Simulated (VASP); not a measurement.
# TlBi2: structure and properties in VASP

What structure does TlBi2 take at this level, and what are its properties? The steps: full relaxation (rev-vdW-DF2), second relaxation, single point with fields (rev-vdW-DF2), band structure (rev-vdW-DF2), density of states (rev-vdW-DF2), vibrations at Γ (rev-vdW-DF2), optical spectrum (rev-vdW-DF2), volume scan with rev-vdW-DF2 and fit for rev-vdW-DF2. The start is a computed cell from the Materials Project.

Main program and level: VASP 6.6.1; rev-vdW-DF2; plane waves and PAW (Tl_d, Bi_d).

### 1. The structure

Before any relaxation, the start is as follows. It takes space group P6/mmm (No. 191, hexagonal). The conventional cell has a = 5.709 Å, b = 5.709 Å, c = 3.394 Å, α = 90.00°, β = 90.00°, γ = 120.00°. Tl has 2 Tl at 3.39 Å and 12 Bi at 3.71 Å nearest. Bi has 5 Bi at 3.30 to 3.39 Å and 6 Tl at 3.71 Å nearest. Farther neighbours are not listed.

### 2. Full relaxation (rev-vdW-DF2)

The start need not lie at this functional's minimum. ISIF = 3 frees volume, shape and positions, and EDIFFG sets the threshold on forces and stress at which the search stops. rev-vdW-DF2 revises the exchange of vdW-DF2 for solids. LUSE_VDW switches on a nonlocal correlation term for dispersion.

File INCAR:

```
SYSTEM = TlBi2
PREC = Accurate
ENCUT = 400
EDIFF = 1E-06
NELM = 100
ISMEAR = 1
SIGMA = 0.2
LREAL = .FALSE.
ALGO = Normal
GGA = MK
AGGAC = 0
LUSE_VDW = .TRUE.
PARAM1 = 0.1234
PARAM2 = 0.711357
ZAB_VDW = -1.8867
LASPH = .TRUE.
NBANDS = 27
LORBIT = 11
LWAVE = .FALSE.
LCHARG = .FALSE.
KPAR = 2
IBRION = 2
NSW = 60
ISIF = 3
EDIFFG = -0.01
```

File POSCAR:

```
TlBi2
1.0
    5.7086645028      0.0000000000      0.0000000000
   -2.8543322514      4.9438484811      0.0000000000
    0.0000000000      0.0000000000      3.3937555800
Tl Bi
1 2
Direct
    0.0000000000      0.0000000000      0.0000000000
    0.6666666700      0.3333333300      0.5000000000
    0.3333333300      0.6666666700      0.5000000000
```

File KPOINTS:

```
Automatic mesh
0
Gamma
5 5 7
0 0 0
```

Potentials, in the order of the species: Tl_d and Bi_d (PBE family, release 64).

The run is started by

```bash
$ mpirun -np 2 vasp_std
```

What it wrote:

```text
[banner, memory and clock lines left out]
running    2 mpi-ranks, on    1 nodes
 distrk:  each k-point on    1 cores,    2 groups
 distr:  one band on    1 cores,    1 groups

 POSCAR found type information on POSCAR TlBi
 POSCAR found :  2 types and       3 ions
|                                                                             |
|               ----> ADVICE to this user running VASP <----                  |
|                                                                             |
|     You have switched on vdW-DFT.                                           |
|     This routine was written and supplied by Jiri Klimes. We recommend      |
|     that you carefully read and cite the following publications:            |
|       J. Klimes, D.R. Bowler, A. Michelides                                 |
|          J. Phys.: Cond Matt. 22 022201 (2010)                              |
|       J. Klimes, D.R. Bowler, A. Michelides                                 |
|          Phys. Rev. B. 83, 195131 (2011)                                    |
|     and references therein.                                                 |
|                                                                             |

|                                                                             |
|               ----> ADVICE to this user running VASP <----                  |
|                                                                             |
|     You enforced a specific xc type in the INCAR file but a different       |
|     [... a line on the potential file left out ...]
|     I HOPE YOU KNOW WHAT YOU ARE DOING!                                     |
|                                                                             |

 LDA part: xc-table for (Slater+PW92), standard interpolation
 POSCAR, INCAR and KPOINTS ok, starting setup
 FFT: planning ... GRIDC
 FFT: planning ... GRID_SOFT
 FFT: planning ... GRID
 WAVECAR not read
 entering main loop
       N       E                     dE             d eps       ncg     rms          rms(c)
DAV:   1     0.397411906949E+03    0.39741E+03   -0.19454E+04  1080   0.151E+03
DAV:   2     0.307807263240E+02   -0.36663E+03   -0.36101E+03  1116   0.430E+02
DAV:   3    -0.428436629685E+00   -0.31209E+02   -0.30773E+02  1265   0.145E+02
DAV:   4    -0.150153720519E+01   -0.10731E+01   -0.10702E+01  1243   0.278E+01
DAV:   5    -0.154870455552E+01   -0.47167E-01   -0.47163E-01  1416   0.539E+00    0.200E+00
DAV:   6    -0.152778504921E+01    0.20920E-01   -0.57788E-02  1233   0.205E+00    0.138E+00
DAV:   7    -0.152414673576E+01    0.36383E-02   -0.26127E-02  1157   0.144E+00    0.433E-01
DAV:   8    -0.152403683227E+01    0.10990E-03   -0.28977E-03  1169   0.419E-01    0.355E-02
DAV:   9    -0.152405097645E+01   -0.14144E-04   -0.14316E-04  1458   0.764E-02    0.171E-02
DAV:  10    -0.152405574738E+01   -0.47709E-05   -0.22058E-05  1198   0.482E-02    0.329E-03
DAV:  11    -0.152405537783E+01    0.36956E-06   -0.14253E-06   642   0.136E-02
   1 F= -.15240554E+01 E0= -.15217227E+01  d E =-.152406E+01
 curvature:   0.00 expect dE= 0.000E+00 dE for cont linesearch  0.000E+00
 trial: gam= 0.00000 g(F)=  0.385E-42 g(S)=  0.187E-01 ort = 0.000E+00 (trialstep = 0.100E+01)
 search vector abs. value=  0.187E-01
 bond charge predicted
       N       E                     dE             d eps       ncg     rms          rms(c)
DAV:   1    -0.171166177959E+01   -0.18761E+00   -0.55870E+00  1233   0.208E+01    0.204E+00
DAV:   2    -0.157838993324E+01    0.13327E+00   -0.25574E-01  1252   0.527E+00    0.102E+00
DAV:   3    -0.153554673667E+01    0.42843E-01   -0.11774E-01  1306   0.352E+00    0.344E-01
DAV:   4    -0.153516947048E+01    0.37727E-03   -0.11232E-02  1143   0.842E-01    0.719E-02
DAV:   5    -0.153516723825E+01    0.22322E-05   -0.82759E-04  1434   0.203E-01    0.308E-02
DAV:   6    -0.153517203451E+01   -0.47963E-05   -0.68370E-05  1176   0.684E-02    0.551E-03
DAV:   7    -0.153517179983E+01    0.23468E-06   -0.41984E-06  1168   0.175E-02
   2 F= -.15351718E+01 E0= -.15333594E+01  d E =-.111164E-01
[...]
3 F= -.15353523E+01 E0= -.15336549E+01  d E =-.112969E-01
[...]
4 F= -.15355634E+01 E0= -.15338797E+01  d E =-.211104E-03
 trial-energy change:   -0.000211  1 .order   -0.000200   -0.000582    0.000182
 step:   0.7975(harm=  0.7823)  dis= 0.00000  next Energy=    -1.535584 (dE=-0.231E-03)
 bond charge predicted
       N       E                     dE             d eps       ncg     rms          rms(c)
DAV:   1    -0.153615559790E+01   -0.59208E-03   -0.15490E-02  1224   0.141E+00    0.126E-01
DAV:   2    -0.153567393328E+01    0.48166E-03   -0.10088E-03  1186   0.372E-01    0.506E-02
DAV:   3    -0.153558041531E+01    0.93518E-04   -0.35502E-04  1306   0.210E-01    0.205E-02
DAV:   4    -0.153558194182E+01   -0.15265E-05   -0.22972E-05  1160   0.322E-02    0.309E-03
DAV:   5    -0.153558204786E+01   -0.10604E-06   -0.37891E-06   960   0.188E-02
   5 F= -.15355820E+01 E0= -.15338939E+01  d E =-.229726E-03
 curvature:  -0.40 expect dE=-0.429E-07 dE for cont linesearch -0.250E-07
 trial: gam= 0.00000 g(F)=  0.160E-41 g(S)=  0.107E-06 ort =-0.603E-05 (trialstep = 0.981E+00)
 search vector abs. value=  0.107E-06
 reached required accuracy - stopping structural energy minimisation
```

It took 2.5 min on 2 MPI ranks of Intel Xeon 6975P-C (Granite Rapids), shared host; peak memory 0.86 GiB.

The logs omit lines about the potential files and the build; timing stands in the text.

Parts of OUTCAR (step 2):

```text
ion  position               nearest neighbor table
   1  0.000  0.000  0.000-   2 3.71   3 3.71   2 3.71   3 3.71   3 3.71   3 3.71   2 3.71   2 3.71
                             2 3.71   2 3.71   3 3.71   3 3.71
   2  0.667  0.333  0.500-   3 3.30   3 3.30   3 3.30   1 3.71   1 3.71   1 3.71   1 3.71   1 3.71
                             1 3.71
   3  0.333  0.667  0.500-   2 3.30   2 3.30   2 3.30   1 3.71   1 3.71   1 3.71   1 3.71   1 3.71
                             1 3.71

  LATTYP: Found a hexagonal cell.
 ALAT       =     5.7086645028
 C/A-ratio  =     0.5944920355

 Subroutine GETGRP returns: Found 24 space group operations
 (whereof 24 operations were pure point group operations)

The static configuration has the point symmetry D_6h.

 Found     20 irreducible k-points:

   k-points           NKPTS =     20   k-points in BZ     NKDIM =     20   number of bands    NBANDS=     27

   dimension x,y,z NGX =    40 NGY =   40 NGZ =   24
   dimension x,y,z NGXF=    80 NGYF=   80 NGZF=   48

   ENCUT  =  400.0 eV  29.40 Ry    5.42 a.u.   9.31  9.31  5.53*2*pi/ulx,y,z

   NELECT =      43.0000    total number of electrons

 k-points in reciprocal lattice and weights: Automatic mesh
   0.00000000  0.00000000  0.00000000       0.006
   0.20000000  0.00000000  0.00000000       0.034
   0.40000000  0.00000000  0.00000000       0.034
   0.20000000  0.20000000  0.00000000       0.034
   0.40000000  0.20000000  0.00000000       0.034
   0.00000000  0.00000000  0.14285714       0.011
   0.20000000  0.00000000  0.14285714       0.069
   0.40000000  0.00000000  0.14285714       0.069
   0.20000000  0.20000000  0.14285714       0.069
[...]
0.20000000  0.20000000  0.42857143       0.069
   0.40000000  0.20000000  0.42857143       0.069

 average (electrostatic) potential at core
       1 -82.6331       2-104.0133       3-104.0133

 E-fermi :   6.7884

 k-point     1 :       0.0000    0.0000    0.0000
  band No.  band energies     occupation
    ...
     18       0.7633      2.00000
     19       3.7619      2.00000
     20       3.7619      2.00000
     21       5.0216      2.00000
     22       5.0216      2.00000
     23       9.5202     -0.00000
     24      12.5248      0.00000
     25      13.2300      0.00000
     26      13.2300      0.00000
     27      13.9809      0.00000

 k-point     2 :       0.2000    0.0000    0.0000
  band No.  band energies     occupation
    ...
     18       0.3251      2.00000
     19       3.1090      2.00000
     20       3.8825      2.00000
     21       6.1332      2.00004
     22       6.6449      1.93152
     23       9.7560     -0.00000
     24      11.1054      0.00000
     25      12.1852      0.00000
     26      12.4429      0.00000
     27      14.1542      0.00000

 k-point     3 :       0.4000    0.0000    0.0000
  band No.  band energies     occupation
    ...
     16      -4.3342      2.00000
     17      -3.8883      2.00000
     18      -0.2767      2.00000
     19       2.5665      2.00000
     20       5.3810      2.00000
     21       7.7503     -0.00000
     22       7.9859     -0.00000
     23       9.6368     -0.00000
     24      10.3511     -0.00000
     25      10.4934     -0.00000
    ...

Total vdW correction in eV:      6.9139441

  Total       -0.0014058     -0.0014058      0.0016416     -0.0000000      0.0000000     -0.0000000
  in kB       -0.0237733     -0.0237733      0.0277616     -0.0000000      0.0000000     -0.0000000
  external PRESSURE =      -0.0065950 kB  Pullay stress =       0.0000000 kB

  energy-cutoff  :      400.00
  volume of cell :       94.74
      direct lattice vectors                 reciprocal lattice vectors
     5.733079113  0.000000000  0.000000000     0.174426339  0.100705094  0.000000000
    -2.866539557  4.964992154  0.000000000    -0.000000000  0.201410187  0.000000000
    -0.000000000 -0.000000000  3.328339216    -0.000000000 -0.000000000  0.300450145

 POSITION                                       TOTAL-FORCE (eV/Angst)
 -----------------------------------------------------------------------------------
     -0.00000      0.00000      0.00000        -0.000000      0.000000     -0.000000
      2.86654      1.65500      1.66417        -0.000000      0.000000     -0.000000
     -0.00000      3.30999      1.66417         0.000000     -0.000000      0.000000
 -----------------------------------------------------------------------------------
    total drift:                                0.000000     -0.000000      0.000000

  FREE ENERGIE OF THE ION-ELECTRON SYSTEM (eV)
  ---------------------------------------------------
  free  energy   TOTEN  =        -1.5355820479 eV

  energy  without entropy=       -1.5305175239  energy(sigma->0) =       -1.53389387

Total vdW correction in eV:      6.9139359

 reached required accuracy - stopping structural energy minimisation

 total charge
# of ion       s       p       d       tot
------------------------------------------
    1        1.224   0.324   9.641  11.190
    2        1.539   1.308   9.911  12.757
    3        1.539   1.308   9.911  12.757
--------------------------------------------------
tot          4.301   2.940  29.463  36.704

[... 3 further parts left out ...]
```

This run has no spin polarisation. Its electron count is odd, so without a moment it is a metal by construction. The k-mesh is coarse for a metal. The PAW data sets were made with PBE, which is usual practice but a small mismatch for other functionals. The run keeps the 24 symmetry operations of its start, so it cannot find a distortion of lower symmetry.

The steps of the relaxation:

```
step  energy less that of the first step (eV)  largest force (eV/Å)  pressure (GPa)  volume (Å³)
   1                                   0.0000                0.0000           -0.43        95.78
   2                                  -0.0111                0.0000            0.08        94.57
   3                                  -0.0113                0.0000            0.17        94.41
   4                                  -0.0115                0.0000           -0.05        94.83
   5                                  -0.0115                0.0000            0.00        94.74
```

```
conventional cell, symmetrised  before  after  change
                         a (Å)   5.709  5.733  +0.4 %
                         b (Å)   5.709  5.733  +0.4 %
                         c (Å)   3.394  3.328  -1.9 %
              volume (Å³/atom)   31.93  31.58  -1.1 %
```

The relaxed structure:

```xyz
3
Lattice="5.7331 0.0000 0.0000 -2.8665 4.9650 0.0000 0.0000 0.0000 3.3283" Properties=species:S:1:pos:R:3 pbc="T T T"
Tl    0.0000    0.0000    0.0000
Bi    2.8665    1.6550    1.6642
Bi    0.0000    3.3100    1.6642
```

Numbers from this step:

```
electrons                              : 43
bands                                  : 27
irreducible k-points                   : 20
symmetry operations                    : 24
free energy (TOTEN)                    : -1.536 eV
energy at zero smearing                : -1.534 eV
Fermi energy                           : 6.788 eV
pressure                               : -6.59e-4 GPa
metallic, judged on the points sampled : yes
SCF cycles over all ionic steps        : 36
```

It ends with forces that vanish by symmetry and a pressure of 0.00 GPa.

### 3. Second relaxation

A relaxation keeps the plane waves of the cell it began with, so it is repeated from the new cell, on a basis made for it.

INCAR is that of step 2.

File POSCAR:

```
TlBi2
1.0
    5.7330791134      0.0000000000      0.0000000000
   -2.8665395567      4.9649921541      0.0000000000
    0.0000000000      0.0000000000      3.3283392157
Tl Bi
1 2
Direct
    0.0000000000      0.0000000000      0.0000000000
    0.6666666700      0.3333333300      0.5000000000
    0.3333333300      0.6666666700      0.5000000000
```

KPOINTS is that of step 2.

The run is started by

```bash
$ mpirun -np 2 vasp_std
```

What it wrote:

```text
[banner, memory and clock lines left out]
running    2 mpi-ranks, on    1 nodes
 distrk:  each k-point on    1 cores,    2 groups
 distr:  one band on    1 cores,    1 groups

 POSCAR found type information on POSCAR TlBi
 POSCAR found :  2 types and       3 ions
 [... a notice as in an earlier step ...]

 [... a notice as in an earlier step ...]

 LDA part: xc-table for (Slater+PW92), standard interpolation
 POSCAR, INCAR and KPOINTS ok, starting setup
 FFT: planning ... GRIDC
 FFT: planning ... GRID_SOFT
 FFT: planning ... GRID
 WAVECAR not read
 entering main loop
       N       E                     dE             d eps       ncg     rms          rms(c)
DAV:   1     0.394128091583E+03    0.39413E+03   -0.19690E+04  1080   0.151E+03
DAV:   2     0.313414579323E+02   -0.36279E+03   -0.35730E+03  1092   0.426E+02
DAV:   3    -0.484600342781E+00   -0.31826E+02   -0.31415E+02  1304   0.145E+02
DAV:   4    -0.151785387081E+01   -0.10333E+01   -0.10302E+01  1220   0.273E+01
DAV:   5    -0.156046032824E+01   -0.42606E-01   -0.42598E-01  1410   0.525E+00    0.209E+00
DAV:   6    -0.153906035485E+01    0.21400E-01   -0.56787E-02  1241   0.204E+00    0.144E+00
DAV:   7    -0.153526764332E+01    0.37927E-02   -0.26661E-02  1171   0.147E+00    0.434E-01
DAV:   8    -0.153510897762E+01    0.15867E-03   -0.29989E-03  1159   0.428E-01    0.334E-02
DAV:   9    -0.153512650831E+01   -0.17531E-04   -0.14149E-04  1469   0.731E-02    0.173E-02
DAV:  10    -0.153513126990E+01   -0.47616E-05   -0.20882E-05  1215   0.465E-02    0.451E-03
DAV:  11    -0.153513088529E+01    0.38460E-06   -0.13627E-06   599   0.131E-02
   1 F= -.15351309E+01 E0= -.15334444E+01  d E =-.153513E+01
 curvature:   0.00 expect dE= 0.000E+00 dE for cont linesearch  0.000E+00
 trial: gam= 0.00000 g(F)=  0.352E-42 g(S)=  0.878E-05 ort = 0.000E+00 (trialstep = 0.100E+01)
 search vector abs. value=  0.878E-05
 reached required accuracy - stopping structural energy minimisation
```

Elapsed: 34 s, on 2 MPI ranks; peak memory 0.84 GiB.

From OUTCAR (step 3):

```text
  LATTYP: Found a hexagonal cell.
 ALAT       =     5.7330791134
 C/A-ratio  =     0.5805500238

The static configuration has the point symmetry D_6h.

 Found     20 irreducible k-points:

   ENCUT  =  400.0 eV  29.40 Ry    5.42 a.u.   9.35  9.35  5.43*2*pi/ulx,y,z

   NELECT =      43.0000    total number of electrons

 E-fermi :   6.7883

 k-point     1 :       0.0000    0.0000    0.0000
  band No.  band energies     occupation
    ...
     18       0.7633      2.00000
     19       3.7618      2.00000
     20       3.7618      2.00000
     21       5.0216      2.00000
     22       5.0216      2.00000
     23       9.5202     -0.00000
     24      12.5249      0.00000
     25      13.2300      0.00000
     26      13.2300      0.00000
     27      13.9810      0.00000

 k-point     2 :       0.2000    0.0000    0.0000
  band No.  band energies     occupation
    ...
     18       0.3251      2.00000
     19       3.1090      2.00000
     20       3.8824      2.00000
     21       6.1331      2.00004
     22       6.6449      1.93151
     23       9.7560     -0.00000
     24      11.1054      0.00000
     25      12.1853      0.00000
     26      12.4429      0.00000
     27      14.1543      0.00000

Total vdW correction in eV:      6.9139097

  Total       -0.0050828     -0.0050828     -0.0222396      0.0000000      0.0000000      0.0000000
  in kB       -0.0859564     -0.0859564     -0.3761009      0.0000000      0.0000000      0.0000000
  external PRESSURE =      -0.1826712 kB  Pullay stress =       0.0000000 kB

  energy-cutoff  :      400.00
  volume of cell :       94.74
      direct lattice vectors                 reciprocal lattice vectors
     5.733079113  0.000000000  0.000000000     0.174426339  0.100705094  0.000000000
    -2.866539557  4.964992154  0.000000000     0.000000000  0.201410187  0.000000000
     0.000000000  0.000000000  3.328339216     0.000000000  0.000000000  0.300450145

 POSITION                                       TOTAL-FORCE (eV/Angst)
 -----------------------------------------------------------------------------------
      0.00000      0.00000      0.00000        -0.000000      0.000000      0.000000
      2.86654      1.65500      1.66417         0.000000      0.000000      0.000000
     -0.00000      3.30999      1.66417        -0.000000      0.000000      0.000000
 -----------------------------------------------------------------------------------
    total drift:                                0.000000     -0.000000      0.000000

  FREE ENERGIE OF THE ION-ELECTRON SYSTEM (eV)
  ---------------------------------------------------
  free  energy   TOTEN  =        -1.5351308853 eV

  energy  without entropy=       -1.5300715047  energy(sigma->0) =       -1.53344443

Total vdW correction in eV:      6.9139175

[... 5 parts as in an earlier step ...]

[... 7 further parts left out ...]
```

Little changed from the start: no atom moved by 0.005 Å and no cell edge by 0.1 %.

This step gave:

```
free energy (TOTEN)             : -1.535 eV
energy at zero smearing         : -1.533 eV
pressure                        : -0.01827 GPa
SCF cycles over all ionic steps : 11
```

It ends with forces that vanish by symmetry and a pressure of -0.02 GPa. The volume moved by under 0.01 %: the run met its threshold at the first step.

(Continued in part 2 of 5.)

[Lines on the potential files, build, host, timing and source positions are cut from VASP's logs without a mark.]

[Logs are printed without paths, hosts, clocks, repeated set-up lines and the standing remarks that a program may print on its own settings, such as how far it seeks lower states.]

[Hosts, paths, dates, database ids (printed as entryN), source tags and the programs' standing remarks are cut or masked in the printed files.]

[A measured line is paired with the nearest computed mode of its activity, which favours agreement.]

[In band tables of VASP the shares of atoms and orbitals are scaled to a sum of 1 inside the atoms' spheres.]
